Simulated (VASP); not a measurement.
Level of theory: PBE GGA, VASP's PBE PAW potentials (set 64) (plane waves; VASP 6.6.1).

A VASP calculation is set up with these files.

File POSCAR:
```
In32P31
1
   11.9995217332     0.0000000000     0.0000000000
    0.0000000000    11.9995217332    -0.0000000000
   -0.0000000000    -0.0000000000    11.9995217332
In P
32 31
Direct
  0.5000000000   0.0000000000   0.0000000000
  0.7500000000   0.2500000000   0.0000000000
  0.7500000000   0.0000000000   0.2500000000
  0.0000000000   0.0000000000   0.0000000000
  0.2500000000   0.2500000000   0.0000000000
  0.5000000000   0.5000000000   0.0000000000
  0.7500000000   0.7500000000   0.0000000000
  0.2500000000   0.0000000000   0.2500000000
  0.5017240000   0.2541880000   0.2511650000
  0.7458970000   0.4969300000   0.2512380000
  0.5000000000   0.0000000000   0.5000000000
  0.7542140000   0.2465940000   0.5025270000
  0.7500000000   0.0000000000   0.7500000000
  0.0000000000   0.5000000000   0.0000000000
  0.2500000000   0.7500000000   0.0000000000
  0.0000000000   0.2500000000   0.2500000000
  0.2500000000   0.5000000000   0.2500000000
  0.5000000000   0.7500000000   0.2500000000
  0.0000000000   0.0000000000   0.5000000000
  0.2500000000   0.2500000000   0.5000000000
  0.5030200000   0.4958310000   0.4968020000
  0.7500000000   0.7500000000   0.5000000000
  0.2500000000   0.0000000000   0.7500000000
  0.5000000000   0.2500000000   0.7500000000
  0.7500000000   0.5000000000   0.7500000000
  0.0000000000   0.7500000000   0.2500000000
  0.0000000000   0.5000000000   0.5000000000
  0.2500000000   0.7500000000   0.5000000000
  0.0000000000   0.2500000000   0.7500000000
  0.2500000000   0.5000000000   0.7500000000
  0.5000000000   0.7500000000   0.7500000000
  0.0000000000   0.7500000000   0.7500000000
  0.6250000000   0.1250000000   0.1250000000
  0.8750000000   0.3750000000   0.1250000000
  0.8750000000   0.1250000000   0.3750000000
  0.1250000000   0.1250000000   0.1250000000
  0.3750000000   0.3750000000   0.1250000000
  0.6250000000   0.6250000000   0.1250000000
  0.8750000000   0.8750000000   0.1250000000
  0.3750000000   0.1250000000   0.3750000000
  0.8750000000   0.6250000000   0.3750000000
  0.6250000000   0.1250000000   0.6250000000
  0.8750000000   0.3750000000   0.6250000000
  0.8750000000   0.1250000000   0.8750000000
  0.1250000000   0.6250000000   0.1250000000
  0.3750000000   0.8750000000   0.1250000000
  0.1250000000   0.3750000000   0.3750000000
  0.3750000000   0.6250000000   0.3750000000
  0.6250000000   0.8750000000   0.3750000000
  0.1250000000   0.1250000000   0.6250000000
  0.3750000000   0.3750000000   0.6250000000
  0.6250000000   0.6250000000   0.6250000000
  0.8750000000   0.8750000000   0.6250000000
  0.3750000000   0.1250000000   0.8750000000
  0.6250000000   0.3750000000   0.8750000000
  0.8750000000   0.6250000000   0.8750000000
  0.1250000000   0.8750000000   0.3750000000
  0.1250000000   0.6250000000   0.6250000000
  0.3750000000   0.8750000000   0.6250000000
  0.1250000000   0.3750000000   0.8750000000
  0.3750000000   0.6250000000   0.8750000000
  0.6250000000   0.8750000000   0.8750000000
  0.1250000000   0.8750000000   0.8750000000
```

INCAR:
```
NSW  =  60
LCHARG  =  F
IBRION  =  2
GGA  =  PE
ISYM  =  0
LORBIT  =  10
NELMIN  =  4
ISPIN  =  2   # spin-polarised
LWAVE  =  T
EDIFFG  =  -0.03   # ionic stop
NUPDOWN  =  3
ISMEAR  =  0
SIGMA  =  0.05   # width (eV)
ENCUT  =  400
MAGMOM  =  63*0.0476
NELM  =  100   # most electronic steps
LREAL  =  Auto
EDIFF  =  1E-5
PREC  =  Normal
LASPH  =  T
ISIF  =  2   # forces and stress, cell fixed
ALGO  =  Fast
LMAXMIX  =  4   # l cut-off of mixed one-centre charges
SYSTEM  =  In32P31
```

### KPOINTS
```
Automatic mesh
0
Gamma
1 1 1
0 0 0
```

POTCAR, in this order: In P (PBE.64 set). Program: vasp_gam.

The supercell is sampled at Γ alone, which is coarse: total energies, pressure and levels can be off, energies of defects by several tenths of an eV. NUPDOWN holds the cell's moment at 3 μB, a high-spin state that needn't be the ground state of this defect.

Question: Predict the energy per atom (σ→0).

Answer: 
```
Item                                    Value
---------------------  ----------------------
energy per atom (σ→0)  -391.2 kJ/mol of atoms
```

OSZICAR:
```
...
       N       E                     dE             d eps       ncg     rms          rms(c)
DAV:   1    -0.255440987185E+03   -0.78381E-03   -0.93760E-02   720   0.536E-01    0.179E-01
RMM:   2    -0.255441550990E+03   -0.56380E-03   -0.70715E-03   632   0.172E-01    0.450E-02
RMM:   3    -0.255441697082E+03   -0.14609E-03   -0.15667E-03   696   0.810E-02    0.424E-02
RMM:   4    -0.255441690645E+03    0.64372E-05   -0.18198E-04   643   0.321E-02    0.281E-02
RMM:   5    -0.255441688237E+03    0.24081E-05   -0.12400E-04   634   0.203E-02    0.108E-02
RMM:   6    -0.255441686946E+03    0.12904E-05   -0.17871E-05   384   0.979E-03
  10 F= -.25544169E+03 E0= -.25540733E+03  d E =-.148189E-02  mag=     3.0000
```

The cell is a supercell with a defect, built from InP (zinc blende): vac_P.
